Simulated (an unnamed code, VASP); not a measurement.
# NaSnF3: VASP beside the unnamed code

Aim: how closely do two programs agree when they are given the same cell, functional and k mesh? The cell is generated by rule, not measured, and may not be a known phase. Of the first pair: The cell is taken from a series of runs on this material, whose earlier steps may have relaxed, scaled, displaced or heated it; both programs get it as it stands.

Program: the unnamed code. Level of theory: plane waves, with VASP 6.6.1 beside it; LDA. Results are calculated unless marked as measured.

### 1. Set-up

It takes space group Pmma (No. 51, orthorhombic). The conventional cell has a = 8.929 Å, b = 4.272 Å, c = 4.749 Å, α = 90.00°, β = 90.00°, γ = 90.00°. Nearest to Na lie 2 F at 2.73 Å. Sn has 5 F at 2.08 to 2.26 Å nearest. Nearest to F lie 2 Sn at 2.23 Å. F has 1 Sn at 2.08 Å nearest. F has 2 Sn at 2.26 Å and 2 Na at 2.73 Å nearest. Farther neighbours and most contacts between anions are not listed.

Structure file:

```xyz
10
Lattice="8.9287 0.0000 0.0000 0.0000 4.2720 0.0000 0.0000 0.0000 4.7491" Properties=species:S:1:pos:R:3 pbc="T T T"
Na    0.0000    0.0000    0.0000
Na    4.4644    0.0000    0.0000
Sn    2.2322    2.1360    2.3168
Sn    6.6965    2.1360    2.4323
F     0.0000    2.1360    2.3745
F     4.4644    2.1360    2.3745
F     2.2322    2.1360    0.2356
F     6.6965    2.1360    4.5135
F     2.2322    0.0000    1.5774
F     6.6965    0.0000    3.1717
```

### 2. VASP: relaxation of cell and atoms, LDA, pair 1

The relaxed volume is the usual yardstick between codes: in a stiff, nearly cubic crystal its relative difference is about their pressure difference at one cell divided by the bulk modulus.

Lines of VASP's logs that name or quote its potential files are left out.

INCAR

```
SYSTEM = NaSnF3
PREC = Accurate
ENCUT = 600
EDIFF = 1E-07
NELM = 120
ISMEAR = 0
SIGMA = 0.01
LREAL = .FALSE.
ALGO = Normal
GGA = PW92
NBANDS = 52
LORBIT = 11
LWAVE = .FALSE.
LCHARG = .FALSE.
ISIF = 3
IBRION = 2
NSW = 80
EDIFFG = -0.005
LASPH = .TRUE.
GGA_COMPAT = .FALSE.
NELMIN = 4
EFERMI = MIDGAP
KPAR = 2
```

POSCAR

```
NaSnF3
1.0
    8.9287120000      0.0000000000      0.0000000000
    0.0000000000      4.2720020000      0.0000000000
    0.0000000000      0.0000000000      4.7490700000
Na Sn F
2 2 6
Direct
    0.0000000000      0.0000000000      0.0000000000
    0.5000000000      0.0000000000      0.0000000000
    0.2500000000      0.5000000000      0.4878420407
    0.7500000000      0.5000000000      0.5121579593
    0.0000000000      0.5000000000      0.5000000000
    0.5000000000      0.5000000000      0.5000000000
    0.2500000000      0.5000000000      0.0496122399
    0.7500000000      0.5000000000      0.9503877601
    0.2500000000      0.0000000000      0.3321467150
    0.7500000000      0.0000000000      0.6678532850
```

KPOINTS

```
Automatic mesh
0
Gamma
4 6 6
0 0 0
```

Potentials, in the order of the species: Na_pv, Sn_d and F (LDA family, release 64).

Command:

```console
> mpirun -np 2 vasp_std
```

Numbers of over 12 decimals in the logs are rounded to 6 here.

The program printed:

```text
[banner, memory and clock lines left out]
running    2 mpi-ranks, on    1 nodes
 distrk:  each k-point on    1 cores,    2 groups
 distr:  one band on    1 cores,    1 groups

 POSCAR found type information on POSCAR NaSnF
 POSCAR found :  3 types and      10 ions
|                                                                             |
|               ----> ADVICE to this user running VASP <----                  |
|                                                                             |
|     You enforced a specific xc type in the INCAR file but a different       |
|     [... a line on the potential file left out ...]
|     I HOPE YOU KNOW WHAT YOU ARE DOING!                                     |
|                                                                             |

 LDA part: xc-table for (Slater(with rela. corr.)+PW92), standard interpolation
 POSCAR, INCAR and KPOINTS ok, starting setup
 FFT: planning ... GRIDC
 FFT: planning ... GRID_SOFT
 FFT: planning ... GRID
 WAVECAR not read
 entering main loop
       N       E                     dE             d eps       ncg     rms          rms(c)
DAV:   1     0.126634726994E+04    0.12663E+04   -0.44243E+04  5340   0.226E+03
DAV:   2     0.181652709963E+03   -0.10847E+04   -0.10372E+04  5608   0.666E+02
DAV:   3    -0.374020627398E+02   -0.21905E+03   -0.21405E+03  5636   0.256E+02
DAV:   4    -0.526923948500E+02   -0.15290E+02   -0.15165E+02  5852   0.722E+01
DAV:   5    -0.531163168573E+02   -0.42392E+00   -0.42263E+00  5632   0.130E+01    0.128E+01
DAV:   6    -0.481761222386E+02    0.49402E+01   -0.18955E+01  7364   0.256E+01    0.513E+00
DAV:   7    -0.480212820528E+02    0.15484E+00   -0.10319E+00  5372   0.548E+00    0.262E+00
DAV:   8    -0.478794431754E+02    0.14184E+00   -0.16753E-01  6608   0.326E+00    0.602E-01
DAV:   9    -0.478657024376E+02    0.13741E-01   -0.25093E-02  7180   0.130E+00    0.211E-01
DAV:  10    -0.478658658853E+02   -0.16345E-03   -0.43295E-03  5516   0.388E-01    0.595E-02
DAV:  11    -0.478658566025E+02    0.92828E-05   -0.36753E-04  6988   0.121E-01    0.291E-02
DAV:  12    -0.478658555491E+02    0.10534E-05   -0.67733E-05  6572   0.650E-02    0.986E-03
DAV:  13    -0.478658546758E+02    0.87327E-06   -0.11181E-05  6300   0.235E-02    0.348E-03
DAV:  14    -0.478658548598E+02   -0.18401E-06   -0.32035E-06  6004   0.109E-02    0.227E-03
DAV:  15    -0.478658548160E+02    0.43832E-07   -0.28282E-07  4416   0.496E-03
   1 F= -.47865855E+02 E0= -.47865855E+02  d E =-.478659E+02
[... from here on, the cycles between the ionic steps are left out ...]
   2 F= -.47867233E+02 E0= -.47867233E+02  d E =-.137775E-02
   3 F= -.47867244E+02 E0= -.47867244E+02  d E =-.138925E-02
  31 F= -.47870268E+02 E0= -.47870268E+02  d E =-.892648E-04
  32 F= -.47870262E+02 E0= -.47870262E+02  d E =-.836213E-04
  33 F= -.47870317E+02 E0= -.47870317E+02  d E =-.546698E-04
  34 F= -.47870425E+02 E0= -.47870425E+02  d E =-.162897E-03
  35 F= -.47870463E+02 E0= -.47870463E+02  d E =-.200803E-03
  36 F= -.47870544E+02 E0= -.47870544E+02  d E =-.809205E-04
  37 F= -.47870548E+02 E0= -.47870548E+02  d E =-.855266E-04
  38 F= -.47870582E+02 E0= -.47870582E+02  d E =-.335742E-04
  39 F= -.47870590E+02 E0= -.47870590E+02  d E =-.420693E-04
  40 F= -.47870590E+02 E0= -.47870590E+02  d E =-.419945E-04
 curvature:  -1.45 expect dE=-0.845E-05 dE for cont linesearch -0.214E-07
 trial: gam= 0.10698 g(F)=  0.407E-05 g(S)=  0.175E-05 ort =-0.971E-06 (trialstep = 0.127E+01)
 search vector abs. value=  0.634E-05
 bond charge predicted
       N       E                     dE             d eps       ncg     rms          rms(c)
DAV:   1    -0.478705951219E+02   -0.47444E-05   -0.31325E-03  4992   0.289E-01    0.177E-02
DAV:   2    -0.478705985120E+02   -0.33900E-05   -0.88220E-05  5292   0.530E-02    0.994E-03
DAV:   3    -0.478705965278E+02    0.19842E-05   -0.31906E-06  6968   0.141E-02    0.482E-03
DAV:   4    -0.478705959708E+02    0.55698E-06   -0.90717E-07  6352   0.749E-03    0.112E-03
DAV:   5    -0.478705959498E+02    0.21004E-07   -0.21337E-07  3860   0.319E-03
  41 F= -.47870596E+02 E0= -.47870596E+02  d E =-.564113E-05
 trial-energy change:   -0.000006  1 .order   -0.000006   -0.000007   -0.000004
 step:   2.9515(harm=  2.9515)  dis= 0.00086  next Energy=   -47.870599 (dE=-0.844E-05)
 reached required accuracy - stopping structural energy minimisation
```

OUTCAR, selected parts (step 2):

```text
ion  position               nearest neighbor table
   1  0.000  0.000  0.000-
   2  0.500  0.000  0.000-
   3  0.250  0.500  0.488-   7 2.08   6 2.23   5 2.23   9 2.26   9 2.26   7 2.67
   4  0.750  0.500  0.512-   8 2.08   6 2.23   5 2.23  10 2.26  10 2.26   8 2.67
   5  0.000  0.500  0.500-   3 2.23   4 2.23
   6  0.500  0.500  0.500-   3 2.23   4 2.23
   7  0.250  0.500  0.050-   3 2.08   3 2.67
   8  0.750  0.500  0.950-   4 2.08   4 2.67
   9  0.250  0.000  0.332-   3 2.26   3 2.26
  10  0.750  0.000  0.668-   4 2.26   4 2.26

  LATTYP: Found a simple orthorhombic cell.
 ALAT       =     4.2720020000
 B/A-ratio  =     1.1116731687
 C/A-ratio  =     2.0900533286

 Subroutine GETGRP returns: Found  8 space group operations
 (whereof  4 operations were pure point group operations)

The static configuration has the point symmetry C_2h.
 The point group associated with its full space group is D_2h.

 Found     48 irreducible k-points:

   k-points           NKPTS =     48   k-points in BZ     NKDIM =     48   number of bands    NBANDS=     52

   dimension x,y,z NGX =    72 NGY =   36 NGZ =   40
   dimension x,y,z NGXF=   144 NGYF=   72 NGZF=   80

   ENCUT  =  600.0 eV  44.10 Ry    6.64 a.u.  17.83  8.53  9.49*2*pi/ulx,y,z

   NELECT =      84.0000    total number of electrons

 k-points in reciprocal lattice and weights: Automatic mesh
   0.00000000  0.00000000  0.00000000       0.007
   0.25000000  0.00000000  0.00000000       0.014
   0.50000000  0.00000000  0.00000000       0.007
   0.00000000  0.16666667  0.00000000       0.014
   0.25000000  0.16666667  0.00000000       0.028
   0.50000000  0.16666667  0.00000000       0.014
   0.00000000  0.33333333  0.00000000       0.014
   0.25000000  0.33333333  0.00000000       0.028
   0.50000000  0.33333333  0.00000000       0.014
[...]
0.25000000  0.50000000  0.50000000       0.014
   0.50000000  0.50000000  0.50000000       0.007

 average (electrostatic) potential at core
       1 -46.7543       2 -46.7543       3-103.8589       4-103.8589       5 -77.2996
       6 -77.2996       7 -76.7705       8 -76.7705       9 -77.1519      10 -77.1519

 E-fermi :   3.6314

 k-point     1 :       0.0000    0.0000    0.0000
  band No.  band energies     occupation
    ...
     38      -1.9572      2.00000
     39      -1.5208      2.00000
     40      -1.5199      2.00000
     41      -1.1620      2.00000
     42       1.1253      2.00000
     43       4.4394      0.00000
     44       4.8400      0.00000
     45       7.2193      0.00000
     46       7.4617      0.00000
     47       7.5559      0.00000
    ...

 k-point     2 :       0.2500    0.0000    0.0000
  band No.  band energies     occupation
    ...
     38      -1.9837      2.00000
     39      -1.5207      2.00000
     40      -1.5201      2.00000
     41      -0.8837      2.00000
     42       0.6927      2.00000
     43       4.7077      0.00000
     44       4.9144      0.00000
     45       7.1056      0.00000
     46       7.3550      0.00000
     47       7.6004      0.00000
    ...

 k-point     3 :       0.5000    0.0000    0.0000
  band No.  band energies     occupation
    ...
     38      -2.0301      2.00000
     39      -1.5204      2.00000
     40      -1.5204      2.00000
     41      -0.1602      2.00000
     42      -0.1602      2.00000
     43       4.9803      0.00000
     44       4.9803      0.00000
     45       7.0957      0.00000
     46       7.0957      0.00000
     47       7.7058      0.00000
    ...

  Total        0.0001762      0.0088427     -0.0047876      0.0000000      0.0000000     -0.0000000
  in kB        0.0015657      0.0785615     -0.0425348      0.0000000      0.0000000     -0.0000000
  external PRESSURE =       0.0125308 kB  Pullay stress =       0.0000000 kB

  energy-cutoff  :      600.00
  volume of cell :      180.34
      direct lattice vectors                 reciprocal lattice vectors
     8.940481682  0.000000000 -0.000000000     0.111850797  0.000000000  0.000000000
     0.000000000  4.295900679  0.000000000     0.000000000  0.232780056  0.000000000
    -0.000000000  0.000000000  4.695357517     0.000000000  0.000000000  0.212976327

 POSITION                                       TOTAL-FORCE (eV/Angst)
 -----------------------------------------------------------------------------------
      0.00000      0.00000      0.00000         0.000000     -0.000000      0.000000
      4.47024      0.00000     -0.00000         0.000000     -0.000000      0.000000
      2.23512      2.14795      2.16613        -0.000000     -0.000000      0.001099
      6.70536      2.14795      2.52923         0.000000      0.000000     -0.001099
     -0.00000      2.14795      2.34768         0.000000     -0.000000      0.000000
      4.47024      2.14795      2.34768         0.000000     -0.000000      0.000000
      2.23512      2.14795      0.04449        -0.000000     -0.000000      0.001722
      6.70536      2.14795      4.65086         0.000000      0.000000     -0.001722
      2.23512      0.00000      1.39617         0.000000     -0.000000     -0.004011
      6.70536      0.00000      3.29919        -0.000000     -0.000000      0.004011
 -----------------------------------------------------------------------------------
    total drift:                                0.000000      0.000000      0.000000

  FREE ENERGIE OF THE ION-ELECTRON SYSTEM (eV)
  ---------------------------------------------------
  free  energy   TOTEN  =       -47.8705959498 eV

  energy  without entropy=      -47.8705959498  energy(sigma->0) =      -47.87059595

 reached required accuracy - stopping structural energy minimisation

 total charge
# of ion       s       p       d       tot
------------------------------------------
    1        0.018   5.955   0.000   5.972
    2        0.018   5.955   0.000   5.972
    3        1.416   0.590  10.078  12.083
    4        1.416   0.590  10.078  12.083
    5        1.739   4.307   0.000   6.046
    6        1.739   4.307   0.000   6.046
    7        1.735   4.309   0.000   6.044
    8        1.735   4.309   0.000   6.044
    9        1.735   4.313   0.000   6.047
   10        1.735   4.313   0.000   6.047
--------------------------------------------------
tot         13.286  38.944  20.156  72.385

[... 3 further parts left out ...]
```

CONTCAR:

```
NaSnF3
   1.00000000000000
     8.9404816822617814    0.0000000000000000   -0.0000000000000002
     0.0000000000000000    4.2959006791028642    0.0000000000000000
    -0.0000000000000000    0.0000000000000000    4.6953575165211783
  Na              Sn              F
     2     2     6
Direct
     0.0000000000000000    0.0000000000000000    0.0000000000000000
     0.5000000000000000    0.0000000000000000    0.0000000000000000
     0.2500000000000000    0.5000000000000000    0.4613349090851438
     0.7500000000000000    0.5000000000000000    0.5386650909148565
     0.0000000000000000    0.5000000000000000    0.5000000000000000
     0.5000000000000000    0.5000000000000000    0.5000000000000000
     0.2500000000000000    0.5000000000000000    0.0094761368337743
     0.7500000000000000    0.5000000000000000    0.9905238631662254
     0.2500000000000000    0.0000000000000000    0.2973501524540454
     0.7500000000000000    0.0000000000000000    0.7026498475459546
```

(Continued in part 2 of 2.)

[Lines on the potential files, build, host, timing and source positions are cut from VASP's logs without a mark.]

[Logs are printed without paths, hosts, clocks, repeated set-up lines and the standing remarks that a program may print on its own settings, such as how far it seeks lower states.]

[Hosts, paths, dates, database ids (printed as entryN), source tags and the programs' standing remarks are cut or masked in the printed files.]

[VASP runs that did not converge can be left out without a line of their own.]
